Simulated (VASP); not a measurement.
```
CELL_PARAMETERS angstrom
      0.00000     2.02500     2.02500
      2.02500     0.00000     2.02500
      2.02500     2.02500     0.00000
ATOMIC_POSITIONS crystal
  Al 0.00000 0.00000 0.00000
```

The base run (VASP): PBE GGA, plane waves, VASP's PBE PAW potentials (set 64). Numerical set-up: 400 eV cut-off, 14×14×14 Γ-centred mesh, first-order Methfessel-Paxton smearing of 0.10 eV, potentials Al.

The base run took about 10 core-seconds. Times come from single runs on busy shared machines, so they are rough: good to a factor of about 2.

Pressures at a finite cut-off, here 400 eV, hold a Pulay part. For the base potential it is small, as the rows at 520 and 800 eV show.

```tsv
setting	cost over the base run	electronic steps	bands	pressure (GPa)
base run	reference	10	5	-0.84
ENCUT = 520	within a factor of 2	10	5	-0.82
ENCUT = 520, POTCAR Al_GW (PBE.64 set)	within a factor of 2	9	5	-0.94
ENCUT = 800	about 2 times	10	5	-0.82
ENCUT = 800, POTCAR Al_sv_GW (PBE.64 set)	(withheld)	(withheld)	(withheld)	(withheld)
```

Question: Fill in the missing entries.

Answer: 
- ENCUT = 800, POTCAR Al_sv_GW (PBE.64 set), cost over the base run: about 7 times
- ENCUT = 800, POTCAR Al_sv_GW (PBE.64 set), electronic steps: 17
- ENCUT = 800, POTCAR Al_sv_GW (PBE.64 set), bands: 9
- ENCUT = 800, POTCAR Al_sv_GW (PBE.64 set), pressure (GPa): -1.18

Left out are runs that failed, have no time on record or changed the cell.

The compound is Al in the fcc structure. The cell was not relaxed at this level.
